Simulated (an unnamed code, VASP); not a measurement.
# Cross-check of In7As7H16 (InAs wire along [100], 14 atoms a period, H-terminated) between VASP and the unnamed code, part 2 of 3

Wanted: the spread between two codes on one cell, functional and k mesh. Of the first pair: The structure shown is the start of the unnamed-code relaxation below; VASP solves that cell, so the two are compared at the walk's first step.

VASP 6.6.1 and the unnamed code.

So far: Starting point; the unnamed code: relaxation, PBE.

**3. VASP: single point, PBE, start cell, pair 1**

Level of this step: PBE; plane waves and PAW (In_d, H, As) (VASP).

The same cell, functional, mesh and smearing now go to VASP, with its own data sets.

Lines of VASP's logs that name or quote its potential files are left out.

Input file INCAR:

```
SYSTEM = In7As7H16
PREC = Accurate
ENCUT = 400
EDIFF = 1E-06
NELM = 120
ISMEAR = -1
SIGMA = 0.05
LREAL = .FALSE.
ALGO = Normal
GGA = PE
NBANDS = 92
LORBIT = 11
LWAVE = .FALSE.
LCHARG = .FALSE.
ISIF = 2
LASPH = .TRUE.
GGA_COMPAT = .FALSE.
EFERMI = MIDGAP
KPAR = 4
```

Input file POSCAR:

```
In7As7H16
1.0
   16.4600000000      0.0000000000      0.0000000000
    0.0000000000     16.4600000000      0.0000000000
    0.0000000000      0.0000000000      6.1953362731
In H As
7 16 7
Direct
    0.2587862697      0.6658871203      0.9226837331
    0.4508643378      0.4584687120      0.0055993732
    0.6448949575      0.6522283718      0.0524951327
    0.2578014581      0.4446243013      0.5256294181
    0.4661253949      0.2544127582      0.4739657172
    0.4477860267      0.6273407655      0.5049817899
    0.6421586877      0.4494866950      0.4939957841
    0.3210159174      0.3190577764      0.1296775453
    0.4184430134      0.7857975091      0.1683892454
    0.1778265492      0.6258406440      0.0617164240
    0.7061984204      0.7210017618      0.1865995564
    0.2003158566      0.5081141555      0.3655819313
    0.5440372418      0.2242609356      0.3055551655
    0.7186792224      0.4002185905      0.3541010372
    0.3138235115      0.7777819563      0.3987615669
    0.6038942284      0.7725702309      0.6130864948
    0.7853381531      0.6016916160      0.6633575352
    0.2241977521      0.3718831713      0.7044671681
    0.4051067436      0.1935740583      0.6315072867
    0.2598671932      0.7471055893      0.7464798997
    0.5027277035      0.7918162211      0.8499047942
    0.5971269745      0.3229601458      0.8774871549
    0.7767609964      0.5013481166      0.9056765852
    0.3720461118      0.3681684690      0.2855384957
    0.3588013973      0.7219000000      0.2472086958
    0.5506658566      0.5483832928      0.2555425453
    0.3533549210      0.5470998177      0.7618922996
    0.5383538275      0.3683147023      0.7328620756
    0.5485930134      0.7210013366      0.7517817911
    0.7191972053      0.5527657959      0.7734735919
```

Input file KPOINTS:

```
Automatic mesh
0
Gamma
1 1 10
0 0 0
```

The projector-augmented-wave data sets are In_d, H and As (PBE family, release 64).

Launch:

```sh
$ mpirun -np 4 vasp_std
```

Numbers of over 12 decimals in the logs are rounded to 6 here.

The program printed:

```text
[banner, memory and clock lines left out]
running    4 mpi-ranks, on    1 nodes
 distrk:  each k-point on    1 cores,    4 groups
 distr:  one band on    1 cores,    1 groups

 POSCAR found type information on POSCAR InH As
 POSCAR found :  3 types and      30 ions
|                                                                             |
|               ----> ADVICE to this user running VASP <----                  |
|                                                                             |
|     You have a (more or less) 'large supercell' and for larger cells it     |
|     might be more efficient to use real-space projection operators.         |
|     Therefore, try LREAL= Auto in the INCAR file.                           |
|     Mind: For very accurate calculation, you might also keep the            |
|     reciprocal projection scheme (i.e. LREAL=.FALSE.).                      |
|                                                                             |

 LDA part: xc-table for (Slater+PW92), standard interpolation
 POSCAR, INCAR and KPOINTS ok, starting setup
 FFT: planning ... GRIDC
 FFT: planning ... GRID_SOFT
 FFT: planning ... GRID
 WAVECAR not read
 entering main loop
       N       E                     dE             d eps       ncg     rms          rms(c)
DAV:   1     0.966049784711E+03    0.96605E+03   -0.47574E+04  1352   0.981E+02
DAV:   2     0.496138989505E+01   -0.96109E+03   -0.94257E+03  1332   0.275E+02
DAV:   3    -0.101637955605E+03   -0.10660E+03   -0.10600E+03  1320   0.127E+02
DAV:   4    -0.106897722725E+03   -0.52598E+01   -0.52478E+01  1344   0.317E+01
DAV:   5    -0.107098631098E+03   -0.20091E+00   -0.20083E+00  1544   0.520E+00    0.175E+01
DAV:   6    -0.102578285392E+03    0.45203E+01   -0.39773E+00  1552   0.155E+01    0.958E+00
DAV:   7    -0.101403820963E+03    0.11745E+01   -0.69272E+00  1616   0.104E+01    0.235E+00
DAV:   8    -0.101372443730E+03    0.31377E-01   -0.10236E+00  1464   0.575E+00    0.205E+00
DAV:   9    -0.101369829630E+03    0.26141E-02   -0.51646E-02  1608   0.139E+00    0.146E+00
DAV:  10    -0.101352526410E+03    0.17303E-01   -0.38013E-02  1536   0.110E+00    0.520E-01
DAV:  11    -0.101347449974E+03    0.50764E-02   -0.30737E-02  1504   0.857E-01    0.493E-01
DAV:  12    -0.101348192560E+03   -0.74259E-03   -0.53983E-03  1392   0.284E-01    0.252E-01
DAV:  13    -0.101348983563E+03   -0.79100E-03   -0.14964E-03  1472   0.125E-01    0.147E-01
DAV:  14    -0.101351688051E+03   -0.27045E-02   -0.23172E-03  1296   0.255E-01    0.141E-01
[...]
DAV:  21    -0.101354335681E+03   -0.49681E-04   -0.34514E-06  1200   0.864E-03    0.706E-03
DAV:  22    -0.101354425468E+03   -0.89787E-04   -0.51520E-06  1104   0.642E-03    0.871E-03
DAV:  23    -0.101354464460E+03   -0.38992E-04   -0.11116E-06   992   0.528E-03    0.157E-03
DAV:  24    -0.101354508457E+03   -0.43997E-04   -0.24729E-06   992   0.410E-03    0.542E-03
DAV:  25    -0.101354528082E+03   -0.19625E-04   -0.86197E-07   976   0.408E-03    0.403E-03
DAV:  26    -0.101354533121E+03   -0.50388E-05   -0.21439E-07   912   0.230E-03    0.135E-03
DAV:  27    -0.101354537702E+03   -0.45809E-05   -0.22443E-07   880   0.150E-03    0.273E-03
DAV:  28    -0.101354538595E+03   -0.89248E-06   -0.92661E-08   888   0.142E-03
   1 F= -.10135454E+03 E0= -.10135454E+03  d E =-.904017E-11
```

From OUTCAR (step 3):

```text
ion  position               nearest neighbor table
   1  0.259  0.666  0.923-  10 1.72  20 1.73  27 2.69  25 2.76
   2  0.451  0.458  0.006-  24 2.63  27 2.64  28 2.67  26 2.70
   3  0.645  0.652  0.052-  11 1.73  26 2.63  30 2.68  29 2.70
   4  0.258  0.445  0.526-  18 1.72  12 1.72  24 2.71  27 2.73
   5  0.466  0.254  0.474-  19 1.72  13 1.73  24 2.70  28 2.74
   6  0.448  0.627  0.505-  27 2.59  26 2.64  25 2.67  29 2.73
   7  0.642  0.449  0.494-  14 1.73  28 2.63  26 2.66  30 2.74
   8  0.321  0.319  0.130-  24 1.51
   9  0.418  0.786  0.168-  25 1.52
  10  0.178  0.626  0.062-   1 1.72
  11  0.706  0.721  0.187-   3 1.73
  12  0.200  0.508  0.366-   4 1.72
  13  0.544  0.224  0.306-   5 1.73
  14  0.719  0.400  0.354-   7 1.73
  15  0.314  0.778  0.399-  25 1.51
  16  0.604  0.773  0.613-  29 1.51
  17  0.785  0.602  0.663-  30 1.52
  18  0.224  0.372  0.704-   4 1.72
  19  0.405  0.194  0.632-   5 1.72
  20  0.260  0.747  0.746-   1 1.73
  21  0.503  0.792  0.850-  29 1.52
  22  0.597  0.323  0.877-  28 1.52
  23  0.777  0.501  0.906-  30 1.51
  24  0.372  0.368  0.286-   8 1.51   2 2.63   5 2.70   4 2.71
  25  0.359  0.722  0.247-  15 1.51   9 1.52   6 2.67   1 2.76
  26  0.551  0.548  0.256-   3 2.63   6 2.64   7 2.66   2 2.70
  27  0.353  0.547  0.762-   6 2.59   2 2.64   1 2.69   4 2.73
  28  0.538  0.368  0.733-  22 1.52   7 2.63   2 2.67   5 2.74
  29  0.549  0.721  0.752-  16 1.51  21 1.52   3 2.70   6 2.73
  30  0.719  0.553  0.773-  23 1.51  17 1.52   3 2.68   7 2.74

  LATTYP: Found a simple tetragonal cell.
 ALAT       =    16.4600000000
 C/A-ratio  =     0.3763873799

 Subroutine GETGRP returns: Found  1 space group operations
 (whereof  1 operations were pure point group operations)

The static configuration has the point symmetry C_1 .

 Found      6 irreducible k-points:

   k-points           NKPTS =      6   k-points in BZ     NKDIM =      6   number of bands    NBANDS=     92

   dimension x,y,z NGX =   108 NGY =  108 NGZ =   40
   dimension x,y,z NGXF=   216 NGYF=  216 NGZF=   80

   ENCUT  =  400.0 eV  29.40 Ry    5.42 a.u.  26.84 26.84 10.10*2*pi/ulx,y,z

   NELECT =     142.0000    total number of electrons

 k-points in reciprocal lattice and weights: Automatic mesh
   0.00000000  0.00000000  0.00000000       0.100
   0.00000000  0.00000000  0.10000000       0.200
   0.00000000  0.00000000  0.20000000       0.200
   0.00000000  0.00000000  0.30000000       0.200
   0.00000000  0.00000000  0.40000000       0.200
   0.00000000  0.00000000  0.50000000       0.100

 average (electrostatic) potential at core
       1-103.0921       2-103.4365       3-103.7857       4-102.7321       5-102.8248
       6-103.7054       7-103.5078       8 -39.5488       9 -40.2203      10 -38.0365
      11 -38.6910      12 -37.7096      13 -37.7922      14 -38.3566      15 -40.1681
      16 -40.4978      17 -40.3627      18 -37.6991      19 -37.8079      20 -38.0815
      21 -40.5178      22 -39.7933      23 -40.3879      24 -56.2821      25 -57.0935
      26 -56.6503      27 -56.3055      28 -56.5621      29 -57.4058      30 -57.2929

 E-fermi :  -2.0257

 k-point     1 :       0.0000    0.0000    0.0000
  band No.  band energies     occupation
    ...
     67      -3.9906      2.00000
     68      -3.7365      2.00000
     69      -3.5457      2.00000
     70      -3.4220      2.00000
     71      -3.3408      2.00000
     72      -0.7106      0.00000
     73      -0.3172      0.00000
     74       0.0011      0.00000
     75       0.1551      0.00000
     76       0.2150      0.00000
    ...

 k-point     2 :       0.0000    0.0000    0.1000
  band No.  band energies     occupation
    ...
     67      -3.9836      2.00000
     68      -3.7504      2.00000
     69      -3.5492      2.00000
     70      -3.4293      2.00000
     71      -3.3526      2.00000
     72      -0.6985      0.00000
     73      -0.3075      0.00000
     74      -0.0439      0.00000
     75       0.1458      0.00000
     76       0.1999      0.00000
    ...

 k-point     3 :       0.0000    0.0000    0.2000
  band No.  band energies     occupation
    ...
     67      -3.9653      2.00000
     68      -3.7793      2.00000
     69      -3.5617      2.00000
     70      -3.4478      2.00000
     71      -3.3905      2.00000
     72      -0.6624      0.00000
     73      -0.3723      0.00000
     74      -0.1145      0.00000
     75       0.1223      0.00000
     76       0.1722      0.00000
    ...

  Total        1.8268031      1.7462195      3.9913576      0.0541193     -0.4061949     -0.3138726
  in kB        1.7437242      1.6668053      3.8098395      0.0516581     -0.3877221     -0.2995983
  external PRESSURE =       2.4067896 kB  Pullay stress =       0.0000000 kB

  energy-cutoff  :      400.00
  volume of cell :     1678.51
      direct lattice vectors                 reciprocal lattice vectors
    16.460000000  0.000000000  0.000000000     0.060753341  0.000000000  0.000000000
     0.000000000 16.460000000  0.000000000     0.000000000  0.060753341  0.000000000
     0.000000000  0.000000000  6.195336273     0.000000000  0.000000000  0.161411739

 POSITION                                       TOTAL-FORCE (eV/Angst)
 -----------------------------------------------------------------------------------
      4.25962     10.96050      5.71634        -0.024634     -0.072464      0.009973
      7.42123      7.54639      0.03469         0.013139      0.029618     -0.009996
     10.61497     10.73568      0.32522         0.014423      0.012447      0.087950
      4.24341      7.31852      3.25645         0.016817      0.025790     -0.026463
      7.67242      4.18763      2.93638        -0.023309      0.012430     -0.003304
      7.37056     10.32603      3.12853         0.020005      0.009701     -0.006602
     10.56993      7.39855      3.06047         0.012163     -0.003970     -0.040590
      5.28392      5.25169      0.80340        -0.151336     -0.145351     -0.222459
      6.88757     12.93423      1.04323         0.081926      0.088887     -0.088444
      2.92702     10.30134      0.38235        -0.061669     -0.030983      0.051002
     11.62403     11.86769      1.15605         0.034585      0.042838      0.060583
      3.29720      8.36356      2.26490        -0.056929      0.066101     -0.089995
      8.95485      3.69133      1.89302         0.086180     -0.026784     -0.099859
     11.82946      6.58760      2.19378         0.060791     -0.037805     -0.061613
      5.16553     12.80229      2.47046        -0.139124      0.163339      0.214726
      9.94010     12.71651      3.79828         0.144904      0.126004     -0.186844
     12.92667      9.90384      4.10972         0.121778      0.091397     -0.132099
      3.69029      6.12120      4.36441        -0.041788     -0.093959      0.117069
      6.66806      3.18623      3.91240        -0.065274     -0.058350      0.082454
      4.27741     12.29736      4.62469         0.002726      0.094359     -0.117191
      8.27490     13.03329      5.26545        -0.077066      0.116343      0.104479
      9.82871      5.31592      5.43633         0.150145     -0.117999      0.199744
     12.78549      8.25219      5.61097         0.127451     -0.125007      0.177270
      6.12388      6.06005      1.76901         0.105784      0.066869      0.221601
      5.90587     11.88247      1.53154         0.066966     -0.150075     -0.108074
      9.06396      9.02639      1.58317         0.023153      0.004469     -0.014982
      5.81622      9.00526      4.72018        -0.071031     -0.005336      0.059301
      8.86130      6.06246      4.54033        -0.122022      0.053567     -0.129854
      9.02984     11.86768      4.65754        -0.086011     -0.152935      0.024385
     11.83799      9.09853      4.79193        -0.162745      0.016858     -0.072170
 -----------------------------------------------------------------------------------
    total drift:                                0.003198     -0.000421      0.000827

  FREE ENERGIE OF THE ION-ELECTRON SYSTEM (eV)
  ---------------------------------------------------
  free  energy   TOTEN  =      -101.3545385946 eV

  energy  without entropy=     -101.3545385946  energy(sigma->0) =     -101.35453859

 total charge
# of ion       s       p       d       tot
------------------------------------------
    1        0.858   0.802   9.877  11.537
    2        0.845   0.694   9.883  11.421
    3        0.844   0.767   9.880  11.491
    4        0.853   0.810   9.877  11.540
    5        0.852   0.810   9.877  11.539
    6        0.852   0.706   9.882  11.440
    7        0.848   0.755   9.879  11.482
    8        0.535   0.018   0.000   0.552
    9        0.540   0.017   0.000   0.556
   10        0.513   0.008   0.000   0.521
   11        0.511   0.007   0.000   0.518
   12        0.515   0.008   0.000   0.523
   13        0.517   0.007   0.000   0.524
   14        0.511   0.007   0.000   0.519
   15        0.537   0.018   0.000   0.555
   16        0.539   0.017   0.000   0.556
   17        0.537   0.017   0.000   0.554
   18        0.516   0.007   0.000   0.524
   19        0.515   0.007   0.000   0.523
   20        0.519   0.007   0.000   0.526
   21        0.537   0.017   0.000   0.554
   22        0.535   0.018   0.000   0.552
   23        0.537   0.017   0.000   0.555
   24        1.205   1.600   0.035   2.840
   25        1.205   1.625   0.052   2.882
   26        1.212   1.560   0.020   2.792
   27        1.214   1.555   0.019   2.788
   28        1.207   1.593   0.035   2.836
   29        1.202   1.627   0.052   2.881
   30        1.200   1.631   0.052   2.883
--------------------------------------------------
tot         22.809  16.733  69.420 108.962

[... 3 further parts left out ...]
```

**4. Comparison**

Known differences besides the potentials themselves: the data sets hold 212 valence electrons in the unnamed code (on its default PAW (the set named soft_2) files) and 142 in VASP; the cutoff is 420 eV in the unnamed code and 400 eV in VASP. Total energies have different zeros and are not compared.

Forces on 10 of the 30 atoms, those with the largest forces and the largest differences (eV/Å; atoms numbered as in POSCAR):

```tsv
atom	unnamed code x, y, z	VASP x, y, z
H8	-0.099, -0.095, -0.163	-0.151, -0.145, -0.222
H15	-0.091, 0.103, 0.154	-0.139, 0.163, 0.215
H16	0.087, 0.071, -0.133	0.145, 0.126, -0.187
H17	0.054, 0.042, -0.090	0.122, 0.091, -0.132
H22	0.091, -0.072, 0.145	0.150, -0.118, 0.200
H23	0.067, -0.071, 0.125	0.127, -0.125, 0.177
As24	0.056, 0.019, 0.160	0.106, 0.067, 0.222
As25	0.081, -0.029, -0.075	0.067, -0.150, -0.108
As29	-0.073, -0.029, 0.011	-0.086, -0.153, 0.024
As30	-0.038, 0.014, -0.060	-0.163, 0.017, -0.072
```

The forces differ by 39 meV/Å r.m.s., which is 40.6 % of the r.m.s. force of 0.097 eV/Å (both taken over all components).

**5. The unnamed code: relaxation, PBE**

This run makes the geometry at which the two programs are then compared.

The structure compared here is the end of the unnamed-code relaxation.

This is the run of step 2 again, met here at its other cell.

**6. VASP: single point, PBE, relaxed atoms in a fixed cell, pair 2**

The same cell, functional, mesh and smearing now go to VASP, with its own data sets.

INCAR: that of step 3 with these lines changed.

```diff
@@ -2,3 +2,3 @@
 PREC = Accurate
-ENCUT = 400
+ENCUT = 500
 EDIFF = 1E-06
```

Input file POSCAR:

```
In7As7H16
1.0
   16.4600000000      0.0000000000      0.0000000000
    0.0000000000     16.4600000000      0.0000000000
    0.0000000000      0.0000000000      6.1953362731
In H As
7 16 7
Direct
    0.2565857587      0.6662310300      0.9231562661
    0.4507232137      0.4580727142      0.0055582718
    0.6463633115      0.6527904969      0.0546552386
    0.2562890970      0.4441657022      0.5247701210
    0.4660938467      0.2519539843      0.4742642628
    0.4473374862      0.6283349229      0.5058251629
    0.6433832788      0.4488156395      0.4921325509
    0.3217173662      0.3180952969      0.1237865860
    0.4172397775      0.7879327015      0.1628840018
    0.1757415149      0.6268446934      0.0665971295
    0.7069384410      0.7208564138      0.1961651423
    0.1992363919      0.5068675694      0.3582657840
    0.5430004978      0.2222733979      0.2987127176
    0.7195894423      0.4004001112      0.3460334439
    0.3144160492      0.7799271787      0.4043332628
    0.6036832993      0.7738492956      0.6071168547
    0.7878195660      0.6005773656      0.6585380072
    0.2223689144      0.3726759372      0.7104152399
    0.4059172416      0.1911348993      0.6373551491
    0.2573837176      0.7459896503      0.7387874778
    0.5043641970      0.7935723093      0.8539907593
    0.5968233245      0.3224836758      0.8845512902
    0.7789951240      0.5022197507      0.9112830432
    0.3715991845      0.3664996675      0.2866438671
    0.3581926253      0.7242155833      0.2470922970
    0.5509334499      0.5487173762      0.2559745474
    0.3519739597      0.5473335886      0.7630567328
    0.5390766449      0.3670107232      0.7326639299
    0.5493970976      0.7226368283      0.7520279421
    0.7216049583      0.5526261906      0.7733629204
```

KPOINTS is that of step 3.

Launch:

```sh
$ mpirun -np 4 vasp_std
```

The program printed:

```text
[banner, memory and clock lines left out]
running    4 mpi-ranks, on    1 nodes
[...]
[... a notice as in an earlier step ...]

 LDA part: xc-table for (Slater+PW92), standard interpolation
 POSCAR, INCAR and KPOINTS ok, starting setup
[...]
entering main loop
       N       E                     dE             d eps       ncg     rms          rms(c)
DAV:   1     0.103081360094E+04    0.10308E+04   -0.52023E+04  1352   0.115E+03
DAV:   2     0.151222716069E+02   -0.10157E+04   -0.99335E+03  1320   0.284E+02
DAV:   3    -0.100961510681E+03   -0.11608E+03   -0.11542E+03  1312   0.132E+02
DAV:   4    -0.106897420342E+03   -0.59359E+01   -0.59205E+01  1352   0.334E+01
[...]
DAV:  26    -0.101439607518E+03   -0.62325E-05   -0.27943E-07   944   0.171E-03    0.123E-03
DAV:  27    -0.101439610376E+03   -0.28576E-05   -0.10387E-07   872   0.109E-03    0.189E-03
DAV:  28    -0.101439611372E+03   -0.99647E-06   -0.10245E-07   820   0.957E-04
   1 F= -.10143961E+03 E0= -.10143961E+03  d E =-.165204E-10
```

OUTCAR, selected parts (step 6):

```text
  Total        0.0226027     -0.0066975      1.1383768      0.0178333     -0.0819452     -0.0097470
  in kB        0.0215747     -0.0063929      1.0866059      0.0170222     -0.0782185     -0.0093038
  external PRESSURE =       0.3672626 kB  Pullay stress =       0.0000000 kB

 POSITION                                       TOTAL-FORCE (eV/Angst)
 -----------------------------------------------------------------------------------
      4.22340     10.96616      5.71926        -0.027777      0.001989      0.004627
      7.41890      7.53988      0.03444        -0.001084      0.006322      0.003613
     10.63914     10.74493      0.33861         0.025758      0.015860     -0.010304
      4.21852      7.31097      3.25113        -0.022068     -0.005433     -0.003972
      7.67190      4.14716      2.93823         0.004813     -0.015568     -0.008370
      7.36318     10.34239      3.13376         0.002560      0.007730     -0.003980
     10.59009      7.38751      3.04893         0.018279     -0.018832      0.006037
      5.29547      5.23585      0.76690        -0.056814     -0.046280     -0.065274
      6.86777     12.96937      1.00912         0.054324      0.060040     -0.030310
      2.89271     10.31786      0.41259         0.017935      0.008871     -0.004951
     11.63621     11.86530      1.21531        -0.007131     -0.007672     -0.005319
      3.27943      8.34304      2.21958         0.014147     -0.016683      0.005254
      8.93779      3.65862      1.85063        -0.017013      0.004767      0.011391
     11.84444      6.59059      2.14379        -0.009723      0.005837      0.004521
[...]
-----------------------------------------------------------------------------------
    total drift:                                0.000538     -0.004661      0.000885

  FREE ENERGIE OF THE ION-ELECTRON SYSTEM (eV)
  ---------------------------------------------------
  free  energy   TOTEN  =      -101.4396113722 eV

  energy  without entropy=     -101.4396113722  energy(sigma->0) =     -101.43961137

[... 1 part as in an earlier step ...]

[... 2 further parts left out ...]
[key lines of the parts left out:]
E-fermi :  -2.0637
```

(Part 2 of 3 ends here.)

[Lines on the potential files, build, host, timing and source positions are cut from VASP's logs without a mark.]

[Logs are printed without paths, hosts, clocks, repeated set-up lines and the standing remarks that a program may print on its own settings, such as how far it seeks lower states.]

[Hosts, paths, dates, database ids (printed as entryN), source tags and the programs' standing remarks are cut or masked in the printed files.]

[VASP runs that did not converge can be left out without a line of their own.]
